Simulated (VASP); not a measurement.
Here is the system:

```xyz
1
Lattice="0.0000 2.0099 2.0099 2.0099 0.0000 2.0099 2.0099 2.0099 0.0000" Properties=species:S:1:pos:R:3 pbc="T T T"
Al     0.0000     0.0000     0.0000
```

All values below come from LDA (Ceperley-Alder, Perdew-Zunger), VASP's LDA PAW potentials (set 64) (plane waves; VASP). Numerical set-up: 520 eV cut-off, 16×16×16 Γ-centred mesh, first-order Methfessel-Paxton smearing of 0.10 eV, potentials Al.

The job: Al (fcc), 1 atom, LDA, static run, 520 eV, 16×16×16 Γ-centred mesh. Roughly how much core time does it take on a busy server core?

About 7 core-seconds (one run on a shared machine, a rough figure). It had 145 irreducible k-points, 5 bands, up to 452 plane waves and 10 electronic steps.

The compound is Al in the fcc structure. This cell is one point of a volume scan, at 1.03 of the reference volume.
